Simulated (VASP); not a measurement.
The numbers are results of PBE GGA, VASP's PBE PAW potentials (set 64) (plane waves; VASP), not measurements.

Input for VASP

### INCAR
```
SYSTEM = Cd32Te31
PREC = Normal
ENCUT = 400
EDIFF = 1E-5
NELM = 100
ALGO = Fast
LREAL = Auto
LASPH = .TRUE.
ISMEAR = 0
SIGMA = 0.05
GGA = PE
LMAXMIX = 4
LWAVE = .FALSE.
LCHARG = .FALSE.
NELMIN = 4
ISYM = 0
NELECT = 571.0
ISPIN = 2
NUPDOWN = 3
MAGMOM = 63*0.0476
LORBIT = 10
IBRION = 2
ISIF = 2
NSW = 120
EDIFFG = -0.03
```

### POSCAR
```
Cd32Te31
1
   13.2498873621     0.0000000000     0.0000000000
    0.0000000000    13.2498873621    -0.0000000000
   -0.0000000000    -0.0000000000    13.2498873621
Cd Te
32 31
Direct
  0.4999031558   0.0012518106   0.0006939891
  0.7498481832   0.2503324394   0.9981715935
  0.7501053803   0.9976555849   0.2502095755
  0.0005053894   0.9995658284   0.9993191353
  0.2508587252   0.2504903084   0.0005034156
  0.5005364315   0.4993905600   0.9976134530
  0.7492681349   0.7497254766   0.0007404366
  0.2501407989   0.0006605464   0.2504063516
  0.4880278866   0.2377607957   0.2391975058
  0.7606478283   0.5117787644   0.2396935380
  0.5005633600   0.9975949672   0.5006525424
  0.7605531178   0.2408470584   0.5089133920
  0.7495079128   0.0015861521   0.7496526500
  0.9990476263   0.4997933300   0.0011181656
  0.2498158274   0.7500927083   0.9995451208
  0.0022232270   0.2499539864   0.2499036385
  0.2478398303   0.4996058976   0.2501423052
  0.5001899994   0.7526312273   0.2501800761
  0.9991728013   0.0012794920   0.5000449239
  0.2478020291   0.2505355695   0.5002559800
  0.4892013233   0.5115630246   0.5105025699
  0.7501542234   0.7528937496   0.5000692772
  0.2499353852   0.9997881583   0.7504712591
  0.5008149934   0.2498947270   0.7516327444
  0.7499542571   0.4996474578   0.7524659405
  0.9995943505   0.7495576452   0.2501948427
  0.0030933613   0.5000256571   0.5001083384
  0.2507759631   0.7498537120   0.4996301796
  0.9992595914   0.2504213374   0.7500825227
  0.2508402372   0.4993612133   0.7498719558
  0.5001079373   0.7494829739   0.7501832478
  0.0004068777   0.7503115910   0.7504985425
  0.6276860959   0.1251765451   0.1252389284
  0.8748247668   0.3724245555   0.1252574864
  0.8750855295   0.1249837117   0.3719934393
  0.1256892253   0.1251081859   0.1249963229
  0.3753913987   0.3778002339   0.1252675928
  0.6219075063   0.6245335556   0.1251878182
  0.8750601587   0.8743343578   0.1250447982
  0.3752069806   0.1243785269   0.3786973896
  0.8753006587   0.6248802743   0.3782755037
  0.6227559886   0.1253992482   0.6245221765
  0.8751791331   0.3779084459   0.6244692458
  0.8748670528   0.1253291008   0.8747988491
  0.1246133273   0.6249792272   0.1253088304
  0.3749286742   0.8755461117   0.1251636339
  0.1252489583   0.3747512059   0.3748938137
  0.3746979609   0.6251569645   0.3720218754
  0.6250647348   0.8750265708   0.3751345255
  0.1246673990   0.1251790730   0.6251253391
  0.3754689404   0.3725523401   0.6251332025
  0.6278058890   0.6252166311   0.6250187629
  0.8749431801   0.8757236626   0.6253836509
  0.3752216600   0.1255736005   0.8751751646
  0.6251557540   0.3747247401   0.8748650172
  0.8748027841   0.6250968481   0.8754234558
  0.1246717935   0.8751927233   0.3756037075
  0.1257665007   0.6252496504   0.6251644192
  0.3750311416   0.8745288493   0.6250277676
  0.1247384946   0.3755279688   0.8752457658
  0.3752952429   0.6246212617   0.8749708233
  0.6248986597   0.8754264689   0.8750199955
  0.1251902633   0.8749566097   0.8750094889
```

File KPOINTS:
```
Automatic mesh
0
Gamma
  1 1 1
```

POTCAR, in this order: Cd Te (PBE.64 set). Program: vasp_gam.

The cell is charged, with a uniform compensating background. NUPDOWN holds the total moment at 3 μB, a high-spin state that needn't be the ground state. The supercell is sampled at Γ alone, which is coarse: total energies, pressure and levels can be off, energies of defects by several tenths of an eV.

Task: What does the run give for the energy per atom (σ→0)?

Result: 
```
Quantity                       Result
---------------------  --------------
energy per atom (σ→0)  -2.267 eV/atom
```

### OSZICAR
```
...
  17 F= -.14281750E+03 E0= -.14279825E+03  d E =-.281848E-02  mag=     3.0000
       N       E                     dE             d eps       ncg     rms          rms(c)
DAV:   1    -0.142817426528E+03    0.69451E-04   -0.17251E+00  1408   0.197E+00    0.208E-01
RMM:   2    -0.142818302318E+03   -0.87579E-03   -0.10070E-02  1376   0.175E-01    0.480E-02
RMM:   3    -0.142818440572E+03   -0.13825E-03   -0.14575E-03  1377   0.670E-02    0.421E-02
RMM:   4    -0.142818447246E+03   -0.66738E-05   -0.20717E-04  1382   0.254E-02    0.350E-02
RMM:   5    -0.142818445779E+03    0.14667E-05   -0.53861E-05  1040   0.127E-02
  18 F= -.14281845E+03 E0= -.14279920E+03  d E =-.949533E-03  mag=     3.0000
```

The cell is a supercell with a defect, built from CdTe (zinc blende): vac_Te, charge -1.
